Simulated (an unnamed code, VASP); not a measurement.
# Cross-check of CuSi27C27 (start site: Cu_i (void)) between VASP and the unnamed code

Aim: how closely do two programs agree when they are given the same cell, functional and k mesh? The cell is taken from a series of runs on this material, whose earlier steps may have relaxed, scaled, displaced or heated it; both programs get it as it stands.

Method: plane waves, with VASP 6.6.1 beside it; r2SCAN, in the unnamed code.

### 1. Starting point

The cell holds 55 atoms: 27 Si, 27 C and 1 Cu. Its edges and angles: a = 9.242 Å, b = 9.242 Å, c = 9.242 Å, α = 60.0°, β = 60.0°, γ = 60.0°. It derives from SiC (SiC (F-43m)). Nearest the centre at fractional (0.250, 0.250, 0.917): Cu55 at 0.01 Å, Si10 at 2.06 Å, Si13 at 2.06 Å, Si4 at 2.07 Å, Si15 at 2.07 Å, C37 at 2.20 Å, C28 at 2.21 Å, C39 at 2.21 Å.

Coordinates:

```cif
data_structure
_symmetry_space_group_name_H-M 'P 1'
_symmetry_Int_Tables_number 1
_cell_length_a 9.2417
_cell_length_b 9.2417
_cell_length_c 9.2417
_cell_angle_alpha 60.000
_cell_angle_beta 60.000
_cell_angle_gamma 60.000
_cell_volume 558.14
loop_
_atom_site_label
_atom_site_type_symbol
_atom_site_fract_x
_atom_site_fract_y
_atom_site_fract_z
_atom_site_occupancy
Si1 Si 0.99894 0.00023 0.99876 1
Si2 Si 0.99895 0.00024 0.33415 1
Si3 Si 0.99944 0.00079 0.66593 1
Si4 Si 0.97574 0.34202 0.00718 1
Si5 Si 0.99892 0.33362 0.33415 1
Si6 Si 0.99895 0.33360 0.66538 1
Si7 Si 0.99892 0.66901 0.99876 1
Si8 Si 0.99914 0.66755 0.33270 1
Si9 Si 0.99895 0.66901 0.66538 1
Si10 Si 0.34073 0.97675 0.00730 1
Si11 Si 0.33230 0.00024 0.33414 1
Si12 Si 0.33231 0.00024 0.66538 1
Si13 Si 0.34068 0.34211 0.00725 1
Si14 Si 0.33155 0.33281 0.33382 1
Si15 Si 0.34077 0.34216 0.64188 1
Si16 Si 0.33155 0.66868 0.99796 1
Si17 Si 0.33156 0.66869 0.33383 1
Si18 Si 0.33230 0.66901 0.66538 1
Si19 Si 0.66765 0.00025 0.99877 1
Si20 Si 0.66626 0.00042 0.33270 1
Si21 Si 0.66767 0.00025 0.66540 1
Si22 Si 0.66745 0.33281 0.99796 1
Si23 Si 0.66746 0.33282 0.33380 1
Si24 Si 0.66766 0.33363 0.66539 1
Si25 Si 0.66746 0.66865 0.99797 1
Si26 Si 0.66625 0.66755 0.33270 1
Si27 Si 0.66627 0.66755 0.66557 1
C28 C 0.08038 0.08150 0.08510 1
C29 C 0.08279 0.08409 0.41601 1
C30 C 0.08280 0.08407 0.74922 1
C31 C 0.08037 0.41995 0.08509 1
C32 C 0.08298 0.41750 0.41580 1
C33 C 0.08040 0.41995 0.74665 1
C34 C 0.08298 0.75065 0.08265 1
C35 C 0.08299 0.75067 0.41581 1
C36 C 0.08279 0.75087 0.74923 1
C37 C 0.41862 0.08159 0.08511 1
C38 C 0.41624 0.08423 0.41580 1
C39 C 0.41865 0.08157 0.74673 1
C40 C 0.41959 0.42083 0.08596 1
C41 C 0.41962 0.42085 0.40559 1
C42 C 0.41863 0.41998 0.74674 1
C43 C 0.41962 0.74045 0.08599 1
C44 C 0.41623 0.75067 0.41581 1
C45 C 0.41624 0.75066 0.74938 1
C46 C 0.74939 0.08423 0.08265 1
C47 C 0.74940 0.08424 0.41582 1
C48 C 0.74954 0.08409 0.74924 1
C49 C 0.73942 0.42078 0.08592 1
C50 C 0.74938 0.41750 0.41581 1
C51 C 0.74940 0.41751 0.74937 1
C52 C 0.74938 0.75067 0.08265 1
C53 C 0.74951 0.75077 0.41592 1
C54 C 0.74941 0.75067 0.74939 1
Cu55 Cu 0.24975 0.25061 0.91571 1
```

### 2. The unnamed code: single point, r2SCAN

The unnamed code runs on its PAW soft_1 files.

With cell and atoms fixed, the geometry can't cause a difference; cores, projectors, grids and the points listed under the comparison can.

Input file input.yaml:

```yaml
crystal:
  checkpoint: "../qp1.relax.run"
  host: checkpoint
basis:
  ecutwfc: 500
  xc_grid: 2
hamiltonian:
  xc: r2scan
  pseudopotentials: { kind: paw, paw: { folder: soft_1 } }
kpoints:
  mp_grid: { grid: [2, 2, 2], shift: [0.5, 0.5, 0.5] }
scf:
  occupations: { method: fixed }
  max_iter: 60
output:
  forces: true
  eigenvalues: true
  charged_corrections: { defect_position: [0.25, 0.25, 0.916667] }
checkpoint:
  read: "../qp1.relax.run"
  write: "../qp1.point_neutral.run"
  compress: false
  write_wavefunctions: false
  write_every: 100000
magnetization:
  spin_polarized: true
  initial_magnetization: 1
  spin_locking: { lock_magnetization: hard }
```

On the command line:

```sh
$ dft run input.yaml --threads 4 --pin off --max-ram 7536MiB --backend cpu --events-out ev --progress --plain --runs-dir out
```

Numbers of over 12 decimals in the logs are rounded to 6 here.

The program printed:

```text
Warning: This run holds its total moment fixed (magnetization.spin_locking.lock_magnetization: hard) and mixes its density by anderson or broyden (scf.mixing.algorithm, typed or taken by auto). Slabs with a fixed moment have converged under broyden above another state at the same moment, at the default mixing steps and at smaller ones, and under scf.lower_state_search: standard, light or off a state that such a mixer [...]
checkpoint.read: the saved state was converged at a total charge of 1 e, and this run's is 0 e: a saved density that it takes is scaled to its electron count
crystal.checkpoint: the structure is that of <dir>, a `relax` run, at its step 6: its result, under r2scan at a charge of 1 e; 55 atoms read, 0 with a starting moment; this deck's charge is 0 e; crystal.structure_sha256 for this input is
Engine: dft, aarch64-unknown-linux-gnu
Pseudopotentials: kind: paw
Pseudopotential: Si, paw, valence charge 4, recommended cutoff 500 eV (meta_gga), soft_1/Si.paw
Pseudopotential: C, paw, valence charge 4, recommended cutoff 500 eV (meta_gga), soft_1/C.paw
Pseudopotential: Cu, paw, valence charge 19, recommended cutoff 500 eV (meta_gga), soft_1/Cu.paw
Functional definition: r2SCAN
  parameter k0 = 0.174
  parameter k1 = 0.065
  parameter a1 = 4.9479
  exchange = r2scan_x(k0 = k0, k1 = k1, a1 = a1)
  correlation = r2scan_c
Crystal: 55 atoms, lattice volume = 558.142 Å³
Basis set: ecut = 500 eV, 14163 PW (Γ), exchange–correlation on 144×144×144 points (8 copies of the dense FFT grid, shifted against one another)
Bands: 173, of which v1, the nominal top of the filled ones, is band 118 counted from 1 (117 counted from 0)
Symmetry: 1 space group operations
Space group: P1 (ITA 1), of the structure as read, at distance tolerance 8.2e-5 Å
Magnetic group: BNS 1.1 (UNI 1), of the structure as read, at distance tolerance 8.2e-5 Å
k-points: 4 of 8 (time reversal used)
Non-local potential: Si, projectors of the file, l = 0: 2, l = 1: 2, l = 2: 1
Non-local potential: C, projectors of the file, l = 0: 2, l = 1: 2, l = 2: 1
Non-local potential: Cu, projectors of the file, l = 0: 3, l = 1: 2, l = 2: 3, l = 3: 1
PAW form: soft (Blöchl's): semilocal exchange-correlation on the pseudo side does not see the compensation charge
PAW frozen core: Si, regenerated for the run's functional (the file was generated under x = pbe(κ = 0.804, μ = 0.219515), c = pbe(β = 0.066725))
PAW frozen core: C, regenerated for the run's functional (the file was generated under x = pbe(κ = 0.804, μ = 0.219515), c = pbe(β = 0.066725))
PAW frozen core: Cu, regenerated for the run's functional (the file was generated under x = pbe(κ = 0.804, μ = 0.219515), c = pbe(β = 0.066725))
PAW one-centre angular grid: Si, 302 points (default); XC on 160 Gauss nodes
PAW one-centre angular grid: C, 302 points (default); XC on 219 of its mesh's 2255 points in the sphere
PAW one-centre angular grid: Cu, 590 points (default); XC on 160 Gauss nodes
Initial density: read from a saved state, or passed on in memory by an earlier SCF of this step, an earlier step, the calling program or the single point that the run made first
Starting moments: Σ|m| = 1 μB on 55 of 55 sites; this step starts from the density that it was given
Initial wavefunctions: those read from a saved state, or passed on in memory by an earlier step or the calling program
Functional: x = r2scan, c = r2scan; τ floored in thin density (d = 2e-4 eV/Å³)
iter 1 solved again at ethr=1.04e-3 eV; its pass at ethr=3.10e-3 eV (dr2=2.45e0 eV) is discarded
SCF iter   1: F=—  HF=-30690.062406 eV  |F-HF|=—  |Δ(HF+E_count)|=         —  Δρ=1.15e-2 (↑1.09e-2 ↓1.15e-2)  dr2=2.40e0  dr2_τ=9.06e-4  dr2_m=7.04e-3  M=1.000 μB ∫|m|=1.000 μB  β_m=0.30  ethr=1.04e-3  ⟨swp⟩=1.0  Hψ=3950  notcnv=0  defer=394
preconditioner: auto → Resta (q_TF=auto, 2.362 Å⁻¹)  ε∞=4.5  [insulator: Δε(μ)=0.001 eV  Ē_g=12.651 eV  n_scr=136 (ndim 8)  ℏωp=23.7 eV  f_vac=0.000  ε∞_Penn≈4.5]
spin=Collinear: Resta preconditioning applied to the charge; magnetization (m = ρ↑ − ρ↓) channel mixes plain (no charge-response kernel on spin).
SCF iter   2: F=—  HF=-30689.738723 eV  |F-HF|=—  |Δ(HF+E_count)|=   3.24e-1  Δρ=2.83e-3 (↑2.83e-3 ↓2.53e-3)  dr2=1.05e-1  dr2_τ=1.08e-3  dr2_m=3.34e-3  M=1.000 μB ∫|m|=1.000 μB  β_m=0.30  ethr=1.02e-3  ⟨swp⟩=2.0  Hψ=1950  notcnv=0  defer=422  κ⁻¹=1.0e0(r=1)
[...]
atom  15  Si     0.00932223     0.02366033    -0.02653352
  atom  16  C      0.02008660     0.00283933    -0.00742727
  atom  17  Si     0.00000544     0.02704493    -0.09434988
  atom  18  C      0.00330859    -0.00870772     0.02808327
  atom  19  Si     0.01552447     0.03903913    -0.10201180
  atom  20  C     -0.00102419     0.01996798     0.03793356
  atom  21  Si    -0.07318205    -0.05251013    -0.02079297
  atom  22  C     -0.00852714     0.00817281    -0.01809649
  atom  23  Si     0.02605075     0.03790792    -0.01499498
  atom  24  C     -0.00663360     0.00693771     0.00479615
  atom  25  Si     0.03618346     0.02267506     0.02345483
  atom  26  C      0.03055961     0.03581040     0.03501091
  atom  27  Si     0.00462416    -0.03516754     0.03114676
  atom  28  C     -0.00783781    -0.02602458     0.02763817
  atom  29  Si    -0.11022983     0.02486148     0.03756337
  atom  30  C      0.03411548     0.00058413     0.01969048
  atom  31  Si    -0.04588713     0.03024558     0.01643123
  atom  32  C     -0.02311120     0.02610029    -0.01072579
  atom  33  Si     0.01303167    -0.08267932     0.03374668
  atom  34  C      0.00958298     0.03634540     0.00353585
  atom  35  Si    -0.01307022     0.04427817     0.00307024
  atom  36  C      0.00118925    -0.00536146     0.02325096
  atom  37  Si     0.03211385     0.00772972    -0.00796966
  atom  38  C     -0.00048999     0.01936663     0.00043020
[...]
atom  48  C     -0.01292786    -0.00946654     0.00392893
  atom  49  Si    -0.09165356     0.03417111     0.00503188
  atom  50  C      0.03891890     0.00326750     0.00604569
  atom  51  Si     0.01159724     0.00137143     0.00158583
  atom  52  C      0.00899240     0.00858462     0.00865596
  atom  53  Si     0.01618583    -0.02302207    -0.00060146
  atom  54  C      0.00385597    -0.01231964     0.01859416
  atom  55  Cu     0.00136743     0.00052026    -0.00090936
  max |Σ_I F_I| component: 4.86e-3 eV/Å
--- Band table (eV; the first three rows and the last of 8) ---
  k-point 0 ↑: bands = [... 114 lower, 9.6028, 9.9705, 9.9715, 12.4121, 12.4278, 12.5065, 13.2028, 13.2164, ... 51 higher]
  k-point 1 ↑: bands = [... 114 lower, 9.3851, 9.6318, 10.0334, 11.8116, 13.0815, 13.0941, 13.6102, 13.6873, ... 51 higher]
  k-point 2 ↑: bands = [... 114 lower, 9.3851, 9.6321, 10.0330, 11.8115, 13.0817, 13.0938, 13.6104, 13.6872, ... 51 higher]
  k-point 3 ↓: bands = [... 114 lower, 9.3949, 9.6508, 10.0475, 11.9229, 13.1665, 13.1924, 13.7070, 13.7719, ... 51 higher]
```

The job ended after 2.4 min (4 threads of Arm Neoverse V1, shared host; peak memory 3 GiB).

### 3. VASP: single point, r2SCAN

The same cell, functional and mesh now go to VASP, with its own data sets.

Lines of VASP's logs that name or quote its potential files are left out.

Input file INCAR:

```
SYSTEM = CuSi27C27
PREC = Accurate
ENCUT = 580
EDIFF = 1E-06
NELM = 200
ISMEAR = 0
SIGMA = 0.01
LREAL = Auto
ALGO = Normal
METAGGA = R2SCAN
LASPH = .TRUE.
NBANDS = 152
ISPIN = 2
MAGMOM = 0 0 0 0.01 0 0 0 0 0 0 0 0 0 0 0 0 0 0 0 0 0 0 0 0 0 0 0 0 0 0 0 0 0 0 0 0 0 0 0 0 0 0 0 0 0 0 0 0 0 0 0 0 -0 0 0.01
LMAXMIX = 4
LORBIT = 11
LWAVE = .FALSE.
LCHARG = .FALSE.
ISIF = 2
ISYM = 0
NUPDOWN = 1
GGA_COMPAT = .FALSE.
LMIXTAU = .TRUE.
KPAR = 4
```

Input file POSCAR:

```
CuSi27C27
1.0
    0.0000000000      6.5348887282      6.5348887282
    6.5348887282      0.0000000000      6.5348887282
    6.5348887282      6.5348887282      0.0000000000
Si C Cu
27 27 1
Direct
    0.9989361506      0.0002339168      0.9987555290
    0.9989459604      0.0002367625      0.3341532010
    0.9994354261      0.0007908941      0.6659287497
    0.9757372907      0.3420189796      0.0071768455
    0.9989242127      0.3336221102      0.3341465711
    0.9989502628      0.3336042230      0.6653791789
    0.9989230704      0.6690075435      0.9987643192
    0.9991371821      0.6675509837      0.3327024208
    0.9989546503      0.6690075302      0.6653816506
    0.3407330617      0.9767536163      0.0073023542
    0.3322965506      0.0002363541      0.3341429560
    0.3323068508      0.0002399948      0.6653848417
    0.3406758516      0.3421056842      0.0072516207
    0.3315489142      0.3328138947      0.3338166630
    0.3407744423      0.3421578868      0.6418795907
    0.3315500202      0.6686779921      0.9979585860
    0.3315604723      0.6686903604      0.3338314583
    0.3322954116      0.6690124936      0.6653776965
    0.6676487134      0.0002488233      0.9987697788
    0.6662613070      0.0004218493      0.3327014700
    0.6676667303      0.0002497100      0.6654027924
    0.6674452852      0.3328147717      0.9979604797
    0.6674597877      0.3328235684      0.3337968652
    0.6676607168      0.3336258141      0.6653918713
    0.6674634425      0.6686502861      0.9979720306
    0.6662529767      0.6675539715      0.3326984923
    0.6662668969      0.6675537418      0.6655694150
    0.0803820923      0.0815014453      0.0851039807
    0.0827933286      0.0840920410      0.4160091972
    0.0827986932      0.0840715826      0.7492208110
    0.0803680249      0.4199517224      0.0850918131
    0.0829843200      0.4175019418      0.4158010271
    0.0804025057      0.4199524349      0.7466469708
    0.0829800004      0.7506542770      0.0826544856
    0.0829911383      0.7506668484      0.4158135340
    0.0827933288      0.7508712426      0.7492348956
    0.4186209029      0.0815913754      0.0851130970
    0.4162372349      0.0842303713      0.4158031287
    0.4186526678      0.0815736772      0.7467344603
    0.4195941395      0.4208271744      0.0859649917
    0.4196153415      0.4208454508      0.4055854426
    0.4186328474      0.4199832813      0.7467362274
    0.4196233423      0.7404456949      0.0859874168
    0.4162291354      0.7506662116      0.4158068059
    0.4162404965      0.7506619834      0.7493750385
    0.7493864718      0.0842293697      0.0826531222
    0.7494036571      0.0842411915      0.4158236119
    0.7495381392      0.0840944946      0.7492412458
    0.7394178671      0.4207755108      0.0859240543
    0.7493827134      0.4175049222      0.4158109630
    0.7493991902      0.4175052558      0.7493747514
    0.7493819081      0.7506675687      0.0826511878
    0.7495093251      0.7507687176      0.4159174487
    0.7494116412      0.7506691728      0.7493916992
    0.2497493634      0.2506114669      0.9157125347
```

Input file KPOINTS:

```
Points of the shifted mesh
8
Reciprocal
 0.2500000000  0.2500000000  0.2500000000 1
 0.2500000000  0.2500000000  0.7500000000 1
 0.2500000000  0.7500000000  0.2500000000 1
 0.2500000000  0.7500000000  0.7500000000 1
 0.7500000000  0.2500000000  0.2500000000 1
 0.7500000000  0.2500000000  0.7500000000 1
 0.7500000000  0.7500000000  0.2500000000 1
 0.7500000000  0.7500000000  0.7500000000 1
```

Potentials, in the order of the species: Si, C and Cu (PBE family, release 64).

On the command line:

```sh
$ mpirun -np 8 vasp_std
```

The program printed:

```text
[banner, memory and clock lines left out]
running    8 mpi-ranks, on    1 nodes
[...]
|                                                                             |
|           W    W    AA    RRRRR   N    N  II  N    N   GGGG   !!!           |
|           W    W   A  A   R    R  NN   N  II  NN   N  G    G  !!!           |
|           W    W  A    A  R    R  N N  N  II  N N  N  G       !!!           |
|           W WW W  AAAAAA  RRRRR   N  N N  II  N  N N  G  GGG   !            |
|           WW  WW  A    A  R   R   N   NN  II  N   NN  G    G                |
|           W    W  A    A  R    R  N    N  II  N    N   GGGG   !!!           |
|                                                                             |
|     For optimal performance we recommend to set                             |
|       NCORE = 2 up to number-of-cores-per-socket                            |
|     NCORE specifies how many cores store one orbital (NPAR=cpu/NCORE).      |
|     This setting can greatly improve the performance of VASP for DFT.       |
[...]
|                                                                             |
|     You enforced a specific xc type in the INCAR file but a different       |
|     [... a line on the potential file left out ...]
|     I HOPE YOU KNOW WHAT YOU ARE DOING!                                     |
|                                                                             |

 LDA part: xc-table for (None), standard interpolation
 POSCAR, INCAR and KPOINTS ok, starting setup
[...]
entering main loop
       N       E                     dE             d eps       ncg     rms          rms(c)
DAV:   1     0.123480932766E+04    0.12348E+04   -0.10723E+05  4864   0.157E+03
DAV:   2    -0.384321157036E+03   -0.16191E+04   -0.14681E+04  5448   0.337E+02
DAV:   3    -0.597837234418E+03   -0.21352E+03   -0.20709E+03  6056   0.118E+02
DAV:   4    -0.608525598842E+03   -0.10688E+02   -0.10626E+02  7624   0.299E+01
[...]
DAV:  17    -0.525238985780E+03   -0.31248E-05   -0.77794E-06  6032   0.103E-02    0.690E-03
DAV:  18    -0.525238992107E+03   -0.63275E-05   -0.74610E-06  7080   0.235E-02    0.151E-03
DAV:  19    -0.525238992130E+03   -0.22585E-07   -0.64378E-07  3088   0.383E-03
   1 F= -.52523899E+03 E0= -.52523829E+03  d E =-.139426E-02  mag=     1.0000
```

Parts of OUTCAR (step 3):

```text
  FREE ENERGIE OF THE ION-ELECTRON SYSTEM (eV)
  ---------------------------------------------------
  free  energy   TOTEN  =      -525.2389921297 eV

  energy  without entropy=     -525.2375978654  energy(sigma->0) =     -525.23829500

 magnetization (x)
# of ion       s       p       d       tot
------------------------------------------
    1        0.001   0.005   0.000   0.005
    2        0.001   0.005   0.000   0.006
    3        0.001   0.004   0.000   0.005
    4        0.001   0.007   0.000   0.008
    5        0.001   0.005   0.000   0.005
    6        0.001   0.005   0.000   0.005
    7        0.001   0.005   0.000   0.005
    8        0.001   0.004   0.000   0.005
    9        0.001   0.005   0.000   0.006
   10        0.001   0.007   0.000   0.008
   11        0.001   0.005   0.000   0.005
   12        0.001   0.005   0.000   0.005
   13        0.001   0.007   0.000   0.007
[...]
--------------------------------------------------
tot          0.108   0.095   0.001   0.205
```

The run ends at a pressure of 4.41 GPa, with forces up to 0.098 eV/Å.

### 4. Differences

Known differences besides the potentials themselves: VASP starts from the moments at which the unnamed code ended; VASP keeps PBE cores, the unnamed code makes them for the functional; fixed occupations in the unnamed code, narrow Gaussian smearing in VASP; the data sets hold 235 valence electrons in the unnamed code (on its PAW soft_1 files) and 227 in VASP; the cutoff is 500 eV in the unnamed code and 580 eV in VASP (PREC = Accurate, projectors in real space). Total energies have different zeros and are not compared.

The two programs side by side:

```
                             quantity  unnamed  VASP  difference
total moment, fixed by the input (μB)    1.00  1.00        0.00
```

Forces on 7 of the 55 atoms, those with the largest forces and the largest differences (eV/Å; atoms numbered as in POSCAR):

```
atom       unnamed x, y, z           VASP x, y, z
 Si2  -0.100, 0.008, 0.027  -0.054, -0.046, 0.028
 Si4  0.050, -0.101, 0.028  0.062, -0.057, -0.047
 Si9  0.000, 0.027, -0.094  -0.050, 0.027, -0.050
Si10  0.016, 0.039, -0.102  -0.061, 0.056, -0.052
Si15  -0.110, 0.025, 0.038  -0.061, -0.049, 0.055
Si21  0.031, -0.091, 0.009  0.027, -0.045, -0.043
Si25  -0.092, 0.034, 0.005  -0.035, -0.021, 0.001
```

The forces differ by 24 meV/Å r.m.s., which is 96.3 % of the r.m.s. force of 0.025 eV/Å (both taken over all components).

### 5. Results

| Item | Value |
| --- | --- |
| r.m.s. force difference (single point, r2SCAN) | 24 meV/Å |

What this shows: The r.m.s. force difference is 24 meV/Å (single point, r2SCAN), beyond the 12 meV/Å picked in this series as the mark of a large difference. The data sets hold unlike numbers of valence electrons (235 in the unnamed code and 227 in VASP), so part of the differences may come from the potentials. The single point, r2SCAN pair compares unlike magnetic states, so its differences don't measure the programs. What causes the difference of the single point, r2SCAN pair stays open here. Such differences can come from data sets, numerical settings and the points named under the comparisons, not from the functional's error against experiment.

[Lines on the potential files, build, host, timing and source positions are cut from VASP's logs without a mark.]

[Logs are printed without paths, hosts, clocks, repeated set-up lines and the standing remarks that a program may print on its own settings, such as how far it seeks lower states.]

[Hosts, paths, dates, database ids (printed as entryN), source tags and the programs' standing remarks are cut or masked in the printed files.]

[VASP runs that did not converge can be left out without a line of their own.]
